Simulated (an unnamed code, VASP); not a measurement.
## Si7H18C7 (SiC wire along [111], 14 atoms a period, H-terminated) in two plane-wave programs

Wanted: the spread between two codes on one cell, functional and k mesh. Of the first pair: The structure shown is the start of the unnamed-code relaxation below; VASP solves that cell, so the two are compared at the walk's first step.

Main program and level: unnamed code; plane waves, with VASP 6.6.1 beside it; PBE.

**1. The starting structure**

The cell holds 32 atoms: 7 Si, 7 C and 18 H. Its edges and angles: a = 12.298 Å, b = 12.818 Å, c = 7.586 Å, α = 90.0°, β = 90.0°, γ = 90.0°. Vacuum lies along a and b. The structure's axis is c.

**2. The unnamed code: relaxation, PBE**

The unnamed code runs on its PAW soft_1 files.

The two programs are compared at the cell with which this relaxation starts, whose forces are those of its first step.

input.yaml reads:

```yaml
crystal:
  lattice:
    - [12.298, 0.0, 0.0]
    - [0.0, 12.818, 0.0]
    - [0.0, 0.0, 7.5863825372]
  atoms:
    - { symbol: Si, position: [0.499984861, 0.512876955, 0.0] }
    - { symbol: C, position: [0.499984861, 0.512876955, 0.25] }
    - { symbol: H, position: [0.276467718, 0.497188149, 0.26874392] }
    - { symbol: H, position: [0.374064886, 0.335002633, 0.26874392] }
    - { symbol: H, position: [0.402387693, 0.706440081, 0.26874392] }
    - { symbol: H, position: [0.597582029, 0.706440081, 0.26874392] }
    - { symbol: H, position: [0.625904836, 0.335002633, 0.26874392] }
    - { symbol: H, position: [0.723502004, 0.497188149, 0.26874392] }
    - { symbol: Si, position: [0.374064886, 0.44312631, 0.333333333] }
    - { symbol: Si, position: [0.499984861, 0.652378243, 0.333333333] }
    - { symbol: Si, position: [0.625904836, 0.44312631, 0.333333333] }
    - { symbol: C, position: [0.374064886, 0.44312631, 0.583333333] }
    - { symbol: C, position: [0.499984861, 0.652378243, 0.583333333] }
    - { symbol: C, position: [0.625904836, 0.44312631, 0.583333333] }
    - { symbol: H, position: [0.276467718, 0.636689437, 0.602077253] }
    - { symbol: H, position: [0.499984861, 0.265251989, 0.602077253] }
    - { symbol: H, position: [0.723502004, 0.636689437, 0.602077253] }
    - { symbol: H, position: [0.299705139, 0.401936338, 0.632544315] }
    - { symbol: H, position: [0.499984861, 0.734758187, 0.632544315] }
    - { symbol: H, position: [0.700264583, 0.401936338, 0.632544315] }
    - { symbol: Si, position: [0.374064886, 0.582627599, 0.666666667] }
    - { symbol: Si, position: [0.499984861, 0.373375666, 0.666666667] }
    - { symbol: Si, position: [0.625904836, 0.582627599, 0.666666667] }
    - { symbol: C, position: [0.374064886, 0.582627599, 0.916666667] }
    - { symbol: C, position: [0.499984861, 0.373375666, 0.916666667] }
    - { symbol: C, position: [0.625904836, 0.582627599, 0.916666667] }
    - { symbol: H, position: [0.299705139, 0.541437626, 0.965877649] }
    - { symbol: H, position: [0.374064886, 0.665007543, 0.965877649] }
    - { symbol: H, position: [0.425625114, 0.332185694, 0.965877649] }
    - { symbol: H, position: [0.574344609, 0.332185694, 0.965877649] }
    - { symbol: H, position: [0.625904836, 0.665007543, 0.965877649] }
    - { symbol: H, position: [0.700264583, 0.541437626, 0.965877649] }
kpoints:
  mp_grid: { grid: [1, 1, 11] }
scf:
  occupations: { method: fermi_dirac, width: 0.05 }
hamiltonian:
  xc: pbe
  pseudopotentials: { kind: paw, paw: { folder: soft_1 } }
relax:
  cell: { fix: [a, b, alpha, beta, gamma] }
  max_steps: 45
  f_tol: 0.03
```

Command:

```
$ dft run input.yaml --threads 4 --pin off --max-ram 16384MiB --backend cpu --events-out ev --progress --plain --runs-dir out
```

Numbers of over 12 decimals in the logs are rounded to 6 here.

The log of the run:

```text
Engine: dft, x86_64-unknown-linux-gnu
Pseudopotentials: kind: paw
Pseudopotential: Si, paw, valence charge 4, recommended cutoff 420 eV (normal), soft_1/Si.paw
Pseudopotential: C, paw, valence charge 4, recommended cutoff 420 eV (normal), soft_1/C.paw
Pseudopotential: H, paw, valence charge 1, recommended cutoff 420 eV (normal), soft_1/H.paw
Functional definition: PBE
  parameter kappa = 0.804
  parameter beta = 0.066725
  exchange = pbe_x(kappa = kappa, mu = beta*pi^2/3)
  correlation = pbe_c(beta = beta)
Crystal: 32 atoms, lattice volume = 1195.885 Å³
Basis set: ecut = 420 eV, 23367 PW (Γ), exchange–correlation on 180×180×108 points (8 copies of the dense FFT grid, shifted against one another)
Bands: 69, of which v1, the nominal top of the filled ones, is band 37 counted from 1 (36 counted from 0)
Symmetry: 2 space group operations
Space group: Pm (ITA 6), of the structure as read, at distance tolerance 1.1e-4 Å
k-points: 6 of 11 (time reversal used)
Non-local potential: Si, projectors of the file, l = 0: 2, l = 1: 2, l = 2: 1
Non-local potential: C, projectors of the file, l = 0: 2, l = 1: 2, l = 2: 1
Non-local potential: H, projectors of the file, l = 0: 2, l = 1: 1
PAW form: soft (Blöchl's): semilocal exchange-correlation on the pseudo side does not see the compensation charge
PAW one-centre angular grid: Si, 110 points (default); XC on 64 Gauss nodes
PAW one-centre angular grid: C, 110 points (default); XC on 64 Gauss nodes
PAW one-centre angular grid: H, 110 points (default); XC on 64 Gauss nodes
Initial density: superposition of atomic densities (neutral atoms: chi_scale 0, normalization atom)
Initial wavefunctions: pseudopotential atomic-orbital guess
Functional: x = pbe(κ = 0.804, μ = 0.219515), c = pbe(β = 0.066725)
SCF iter   1: F=—  HF=-6515.858118 eV  |F-HF|=—  |Δ(HF+E_count)|=         —  Δρ=6.31e-2  dr2=5.99e1  ethr=3.10e-3  ⟨swp⟩=9.2  Hψ=2591  notcnv=0  defer=69
preconditioner: auto → Resta (q_TF=auto, 1.716 Å⁻¹)  ε∞=1.5  [insulator: Δε(μ)=6.666 eV  Ē_g=13.428 eV  σ=0.050 eV  W_gap=1.00  n_scr=92 (ndim 8)  ℏωp=9.2 eV  f_vac=0.613  D(μ)=0.00/eV (n_scr^D=0)  ε∞_Penn≈1.5  vacuum switching on, ρ_ref=1.3e-2 e/Å³]
SCF iter   2: F=—  HF=-6498.292174 eV  |F-HF|=—  |Δ(HF+E_count)|=    1.76e1  Δρ=2.59e-2  dr2=5.62e0  ethr=3.10e-3  ⟨swp⟩=4.3  Hψ=992  notcnv=0  defer=162
SCF iter   3: F=—  HF=-6496.882806 eV  |F-HF|=—  |Δ(HF+E_count)|=    1.41e0  Δρ=9.61e-3  dr2=9.75e-1  ethr=3.10e-3  ⟨swp⟩=2.0  Hψ=660  notcnv=0  defer=162
SCF iter   4: F=—  HF=-6496.654741 eV  |F-HF|=—  |Δ(HF+E_count)|=   2.28e-1  Δρ=1.94e-3  dr2=7.36e-2  ethr=1.32e-3  ⟨swp⟩=5.0  Hψ=480  notcnv=0  defer=165
SCF iter   5: F=—  HF=-6496.638959 eV  |F-HF|=—  |Δ(HF+E_count)|=   1.58e-2  Δρ=7.24e-4  dr2=3.98e-3  ethr=9.95e-5  ⟨swp⟩=3.8  Hψ=637  notcnv=0  defer=156
SCF iter   6: F=—  HF=-6496.640394 eV  |F-HF|=—  |Δ(HF+E_count)|=   1.44e-3  Δρ=2.63e-4  dr2=1.23e-3  ethr=5.37e-6  ⟨swp⟩=2.0  Hψ=611  notcnv=0  defer=156
SCF iter   7: F=—  HF=-6496.640256 eV  |F-HF|=—  |Δ(HF+E_count)|=   1.37e-4  Δρ=5.70e-5  dr2=5.30e-5  ethr=1.66e-6  ⟨swp⟩=2.0  Hψ=465  notcnv=0  defer=156
SCF iter   8: F=—  HF=-6496.640394 eV  |F-HF|=—  |Δ(HF+E_count)|=   1.38e-4  Δρ=2.60e-5  dr2=1.43e-5  ethr=7.16e-8  ⟨swp⟩=2.0  Hψ=480  notcnv=0  defer=156
SCF iter   9: F=—  HF=-6496.640392 eV  |F-HF|=—  |Δ(HF+E_count)|=   2.23e-6  Δρ=9.03e-6  dr2=2.21e-6  ethr=1.93e-8  ⟨swp⟩=2.2  Hψ=445  notcnv=0  defer=156
SCF iter  10: F=-6496.640392 eV  HF=-6496.640392 eV  |F-HF|=2.11e-9  |Δ(HF+E_count)|=   3.74e-7  Δρ=1.75e-6  dr2=4.60e-8  ethr=1.35e-10  ⟨swp⟩=4.0  Hψ=1529  notcnv=0
SCF 1 converged in 10 iterations: F = -6496.640392 eV  dr2 = 4.60e-8
  greatest PAW one-centre occupation: 0.646 electrons in one spin orbital (limit 2), on the C atom at site 24 (counted from 0), in its partial waves of l = 0
relax step   1: F+E_penalty+E_count = -6496.64039164 eV  Δ(F+E_penalty+E_count) = +0.000e0 eV  max|allowed force component| = 6.554e-1 eV/Å  Δτ_max = 0.0000 Å  P = +0.016 GPa  Ω = 1195.885 Å³  fix = [a, b, alpha, beta, gamma]  reactions: a -0.136, b -0.137 GPa; alpha -0.001 GPa/rad  (10 SCF iters, dr2 threshold 1.00e-7 eV, accepted)
[...]
relax step   4: F+E_penalty+E_count = -6496.88198217 eV  Δ(F+E_penalty+E_count) = -1.554e-3 eV  max|allowed force component| = 2.832e-2 eV/Å  Δτ_max = 0.0066 Å  P = -0.012 GPa  Ω = 1219.716 Å³  energy of the carried Pulay correction = -6.183e-3 eV  fix = [a, b, alpha, beta, gamma]  reactions: a -0.016, b -0.019 GPa; alpha -0.000 GPa/rad  (6 SCF iters, dr2 threshold 2.71e-7 eV, accepted)
[...]
relax step   5: F+E_penalty+E_count = -6496.88961810 eV  Δ(F+E_penalty+E_count) = -7.636e-3 eV  max|allowed force component| = 2.852e-2 eV/Å  Δτ_max = 0.0000 Å  P = -0.004 GPa  Ω = 1219.716 Å³  fix = [a, b, alpha, beta, gamma]  reactions: a -0.013, b -0.016 GPa; alpha -0.000 GPa/rad  stress off target by 1.56e-2 GPa on what of the cell is left free  SCF on the basis re-selected at this cell (its energy is not comparable with the rows above)  (7 SCF iters)
basis re-selected at this cell: Δ(F+E_penalty+E_count) = -7.636e-3 eV, ΔP = +0.008 GPa vs the last step (what re-selecting the basis moved, of the pressure what is left beyond the Pulay correction that the steps carried, after the strain that the cell walked since its last selection, with what the two solves' SCF thresholds leave and, on support functions, any second-order correction that the steps lacked; it is no m [...]
SCF converged after 7 iterations
Free energy (F): -6496.889618 eV
Harris-Foulkes:  -6496.889618 eV  (|F-HF|=5.24e-10)
Internal energy: -6496.889618 eV  (E = F + TS)
E sigma→0 (E₀):  -6496.889618 eV
Fermi energy:    -1.767365 eV
--- Per-component energies (eV) ---
  E_band       = -641.846855
  E_kinetic    = 1159.882013
  E_local      = -11305.457988  (includes V_loc(G=0)·N_el)
  E_nonlocal   = 329.620905
  E_hartree    = 5104.377798
  E_xc         = -890.710190
  E_vxc        = -954.084007  (∫ρ·V_xc dr)
  E_paw        = -4293.334828  (= ΣΔE_a)
  E_vpaw       = -80.545912  (= ΣTr[D̂ρ^β])
  E_aug_tail   = -0.018037  (compensation charges beyond the density's cutoff)
  E_ewald      = 3398.750709
  E_smearing   = -0.000000  (= −TS)
  E_closure    = -0.000000  (closes the sum)
  Σ components = -6496.889618   (vs F -6496.889618, Δ=0.00e0)
--- Forces (eV/Å), atoms counted from 1 ---
  atom   1  Si    -0.00000000     0.00027849    -0.02851899
  atom   2  C      0.00000000    -0.00055111     0.01075101
  atom   3  H      0.00342007    -0.00291185    -0.00004425
  atom   4  H     -0.00075387     0.00437213    -0.00004585
  atom   5  H      0.00418304    -0.00157151    -0.00004517
  atom   6  H     -0.00418304    -0.00157151    -0.00004517
  atom   7  H      0.00075387     0.00437213    -0.00004585
  atom   8  H     -0.00342007    -0.00291185    -0.00004425
  atom   9  Si    -0.00096438    -0.00049546    -0.00502056
  atom  10  Si    -0.00000000     0.00164909    -0.00488410
  atom  11  Si     0.00096438    -0.00049546    -0.00502056
  atom  12  C      0.00738081     0.00362896    -0.00142492
  atom  13  C     -0.00000000    -0.00838939    -0.00134036
  atom  14  C     -0.00738081     0.00362896    -0.00142492
  atom  15  H      0.00551985    -0.00325647     0.00147866
  atom  16  H      0.00000000     0.00635800     0.00147460
  atom  17  H     -0.00551985    -0.00325647     0.00147866
  atom  18  H      0.00133393     0.00093399    -0.00399327
  atom  19  H     -0.00000000    -0.00160093    -0.00399875
  atom  20  H     -0.00133393     0.00093399    -0.00399327
  atom  21  Si    -0.00283344     0.00202549     0.00310095
  atom  22  Si     0.00000000    -0.00300592     0.00302456
  atom  23  Si     0.00283344     0.00202549     0.00310095
  atom  24  C      0.02323031    -0.01348035     0.01569332
  atom  25  C      0.00000000     0.02658288     0.01539754
  atom  26  C     -0.02323031    -0.01348035     0.01569332
  atom  27  H     -0.00424683    -0.00312731    -0.00189150
  atom  28  H      0.00063764     0.00526673    -0.00191333
  atom  29  H     -0.00487149    -0.00204597    -0.00184367
  atom  30  H      0.00487149    -0.00204597    -0.00184367
  atom  31  H     -0.00063764     0.00526673    -0.00191333
  atom  32  H      0.00424683    -0.00312731    -0.00189150
  max |Σ_I F_I| component: 6.32e-6 eV/Å
--- Stress (GPa, compression-positive) ---
       -0.012591      -0.000000       0.000000
       -0.000000      -0.016101       0.000254
        0.000000       0.000251       0.015644
  P = ⅓ Tr σ = -0.0043 GPa (-0.043 kbar)
--- Relaxed structure (4 steps of the walk, 4 accepted, 1 SCFs on fresh bases) ---
  F+E_penalty+E_count = -6496.88961810 eV   max|allowed force component| = 2.852e-2 eV/Å   (the final SCF, on the basis selected at the relaxed cell)
  cell:  # Å, volume = 1219.7159 Å³
    - [12.298, 0.0, 0.0]
    - [0.0, 12.818, 0]
    - [0.0, 0, 7.737558]
  atoms:
    - { symbol: Si, position: [0.499985, 0.512897, 0.00320391] }
    - { symbol: C, position: [0.499985, 0.512871, 0.250285] }
    - { symbol: H, position: [0.274328, 0.496502, 0.273950] }
    - { symbol: H, position: [0.372408, 0.333550, 0.273972] }
    - { symbol: H, position: [0.401902, 0.708514, 0.273922] }
    - { symbol: H, position: [0.598068, 0.708514, 0.273922] }
    - { symbol: H, position: [0.627562, 0.333550, 0.273972] }
    - { symbol: H, position: [0.725642, 0.496502, 0.273950] }
    - { symbol: Si, position: [0.375381, 0.443856, 0.338662] }
    - { symbol: Si, position: [0.499985, 0.650943, 0.338654] }
    - { symbol: Si, position: [0.624589, 0.443856, 0.338662] }
    - { symbol: C, position: [0.376614, 0.444534, 0.582145] }
    - { symbol: C, position: [0.499985, 0.649561, 0.582135] }
    - { symbol: C, position: [0.623356, 0.444534, 0.582145] }
    - { symbol: H, position: [0.274402, 0.637794, 0.605385] }
    - { symbol: H, position: [0.499985, 0.262973, 0.605450] }
    - { symbol: H, position: [0.725568, 0.637794, 0.605385] }
    - { symbol: H, position: [0.302709, 0.403611, 0.626595] }
    - { symbol: H, position: [0.499985, 0.731438, 0.626554] }
    - { symbol: H, position: [0.697260, 0.403611, 0.626595] }
    - { symbol: Si, position: [0.374349, 0.582491, 0.669308] }
    - { symbol: Si, position: [0.499985, 0.373708, 0.669328] }
    - { symbol: Si, position: [0.625621, 0.582491, 0.669308] }
    - { symbol: C, position: [0.376079, 0.581515, 0.912890] }
    - { symbol: C, position: [0.499985, 0.375613, 0.912905] }
    - { symbol: C, position: [0.623890, 0.581515, 0.912890] }
    - { symbol: H, position: [0.301388, 0.543481, 0.959897] }
    - { symbol: H, position: [0.373071, 0.662595, 0.959885] }
    - { symbol: H, position: [0.428300, 0.332586, 0.959928] }
    - { symbol: H, position: [0.571669, 0.332586, 0.959928] }
    - { symbol: H, position: [0.626898, 0.662595, 0.959885] }
    - { symbol: H, position: [0.698582, 0.543481, 0.959897] }
```

Elapsed: 53 s, on 4 threads of Intel Xeon Platinum 8223CL at 3.00GHz (Skylake/Cascade Lake), shared host; peak memory 2 GiB.

**3. VASP: single point, PBE, start cell, pair 1**

The same cell, functional, mesh and smearing now go to VASP, with its own data sets.

Lines of VASP's logs that name or quote its potential files are left out.

INCAR reads:

```
SYSTEM = Si7H18C7
PREC = Accurate
ENCUT = 520
EDIFF = 1E-06
NELM = 120
ISMEAR = -1
SIGMA = 0.05
LREAL = Auto
ALGO = Normal
GGA = PE
NBANDS = 60
LORBIT = 11
LWAVE = .FALSE.
LCHARG = .FALSE.
ISIF = 2
LASPH = .TRUE.
GGA_COMPAT = .FALSE.
EFERMI = MIDGAP
KPAR = 4
```

POSCAR reads:

```
Si7H18C7
1.0
   12.2980000000      0.0000000000      0.0000000000
    0.0000000000     12.8180000000      0.0000000000
    0.0000000000      0.0000000000      7.5863830000
Si C H
7 7 18
Direct
    0.4999848756      0.5128769699      0.0000000000
    0.3740648886      0.4431263068      0.3333332894
    0.4999848756      0.6523782181      0.3333332894
    0.6259048626      0.4431263068      0.3333332894
    0.3740648886      0.5826276330      0.6666665788
    0.4999848756      0.3733756436      0.6666665788
    0.6259048626      0.5826276330      0.6666665788
    0.4999848756      0.5128769699      0.2500000330
    0.3740648886      0.4431263068      0.5833333223
    0.4999848756      0.6523782181      0.5833333223
    0.6259048626      0.4431263068      0.5833333223
    0.3740648886      0.5826276330      0.9166666117
    0.4999848756      0.3733756436      0.9166666117
    0.6259048626      0.5826276330      0.9166666117
    0.2764677183      0.4971881729      0.2687438797
    0.3740648886      0.3350026525      0.2687438797
    0.4023877053      0.7064400843      0.2687438797
    0.5975820459      0.7064400843      0.2687438797
    0.6259048626      0.3350026525      0.2687438797
    0.7235020329      0.4971881729      0.2687438797
    0.2764677183      0.6366894211      0.6020771691
    0.4999848756      0.2652519894      0.6020771691
    0.7235020329      0.6366894211      0.6020771691
    0.2997051553      0.4019363395      0.6325442573
    0.4999848756      0.7347581526      0.6325442573
    0.7002645959      0.4019363395      0.6325442573
    0.2997051553      0.5414375878      0.9658775467
    0.3740648886      0.6650075675      0.9658775467
    0.4256251423      0.3321856764      0.9658775467
    0.5743446089      0.3321856764      0.9658775467
    0.6259048626      0.6650075675      0.9658775467
    0.7002645959      0.5414375878      0.9658775467
```

KPOINTS reads:

```
Automatic mesh
0
Gamma
1 1 11
0 0 0
```

PAW data sets: Si, C and H (PBE family, release 64).

Command:

```
$ mpirun -np 4 vasp_std
```

The log of the run:

```text
[banner, memory and clock lines left out]
running    4 mpi-ranks, on    1 nodes
[...]
LDA part: xc-table for (Slater+PW92), standard interpolation
 POSCAR, INCAR and KPOINTS ok, starting setup
[...]
entering main loop
       N       E                     dE             d eps       ncg     rms          rms(c)
DAV:   1     0.470224010726E+03    0.47022E+03   -0.23243E+04   720   0.869E+02
DAV:   2    -0.819636419444E+02   -0.55219E+03   -0.53085E+03  1100   0.188E+02
DAV:   3    -0.180233060865E+03   -0.98269E+02   -0.97523E+02   920   0.807E+01
DAV:   4    -0.186723522021E+03   -0.64905E+01   -0.64722E+01  1008   0.249E+01
[...]
DAV:  21    -0.167166384924E+03   -0.10968E-04   -0.10942E-06   784   0.301E-03    0.101E-03
DAV:  22    -0.167166388101E+03   -0.31777E-05   -0.63314E-07   648   0.206E-03    0.447E-04
DAV:  23    -0.167166388593E+03   -0.49205E-06   -0.84634E-08   744   0.908E-04
   1 F= -.16716639E+03 E0= -.16716639E+03  d E =-.786432E-20
```

Parts of OUTCAR (step 3):

```text
  Total       -1.3130315     -1.2754143      2.1278432      0.0000000      0.0071279      0.0000000
  in kB       -1.7591230     -1.7087257      2.8507602      0.0000000      0.0095496      0.0000000
  external PRESSURE =      -0.2056962 kB  Pullay stress =       0.0000000 kB

 POSITION                                       TOTAL-FORCE (eV/Angst)
 -----------------------------------------------------------------------------------
      6.14881      6.57406      0.00000        -0.000000      0.005052      0.296532
      4.60025      5.67999      2.52879         0.527935      0.309019      0.644180
      6.14881      8.36218      2.52879        -0.000000     -0.597938      0.647930
      7.69738      5.67999      2.52879        -0.527935      0.309019      0.644180
      4.60025      7.46812      5.05759         0.220918     -0.116404      0.521130
      6.14881      4.78593      5.05759        -0.000000      0.264088      0.520576
      7.69738      7.46812      5.05759        -0.220918     -0.116404      0.521130
      6.14881      6.57406      1.89660        -0.000000     -0.005801      0.147890
      4.60025      5.67999      4.42539        -0.003201     -0.010096     -0.146235
      6.14881      8.36218      4.42539        -0.000000     -0.000746     -0.143557
      7.69738      5.67999      4.42539         0.003201     -0.010096     -0.146235
      4.60025      7.46812      6.95418        -0.041875      0.023340     -0.106580
      6.14881      4.78593      6.95418        -0.000000     -0.065779     -0.103571
      7.69738      7.46812      6.95418         0.041875      0.023340     -0.106580
[...]
-----------------------------------------------------------------------------------
    total drift:                               -0.000001     -0.011357      0.003141

  FREE ENERGIE OF THE ION-ELECTRON SYSTEM (eV)
  ---------------------------------------------------
  free  energy   TOTEN  =      -167.1663885935 eV

  energy  without entropy=     -167.1663885935  energy(sigma->0) =     -167.16638859

[... 3 further parts left out ...]
[key lines of the parts left out:]
E-fermi :  -1.8151
```

**4. Side by side**

Known differences besides the potentials themselves: the cutoff is 420 eV in the unnamed code and 520 eV in VASP (PREC = Accurate, projectors in real space). Total energies have different zeros and are not compared.

Forces on 10 of the 32 atoms, those with the largest forces and the largest differences (eV/Å; atoms numbered as in POSCAR):

| atom | unnamed code x, y, z | VASP x, y, z |
| --- | --- | --- |
| Si2 | 0.540, 0.316, 0.654 | 0.528, 0.309, 0.644 |
| Si3 | 0.000, -0.613, 0.655 | 0.000, -0.598, 0.648 |
| Si4 | -0.540, 0.316, 0.654 | -0.528, 0.309, 0.644 |
| C12 | -0.067, 0.036, -0.099 | -0.042, 0.023, -0.107 |
| C14 | 0.067, 0.036, -0.099 | 0.042, 0.023, -0.107 |
| H25 | 0.000, -0.492, -0.162 | 0.000, -0.468, -0.154 |
| H27 | 0.445, 0.412, -0.157 | 0.425, 0.400, -0.149 |
| H28 | -0.134, -0.591, -0.157 | -0.133, -0.568, -0.150 |
| H31 | 0.134, -0.591, -0.157 | 0.133, -0.568, -0.150 |
| H32 | -0.445, 0.412, -0.157 | -0.425, 0.400, -0.149 |

The forces differ by 11 meV/Å r.m.s., which is 3.8 % of the r.m.s. force of 0.304 eV/Å (both taken over all components).

**5. The unnamed code: relaxation, PBE**

This run makes the geometry at which the two programs are then compared. The cell compared in this pair holds 1219.72 Å³, against 1195.89 Å³ for the pair before.

The structure compared here is the end of the unnamed-code relaxation.

This is the run of step 2 again, met here at its other cell.

(Continued in part 2 of 2.)

[Lines on the potential files, build, host, timing and source positions are cut from VASP's logs without a mark.]

[Logs are printed without paths, hosts, clocks, repeated set-up lines and the standing remarks that a program may print on its own settings, such as how far it seeks lower states.]

[Hosts, paths, dates, database ids (printed as entryN), source tags and the programs' standing remarks are cut or masked in the printed files.]

[VASP runs that did not converge can be left out without a line of their own.]
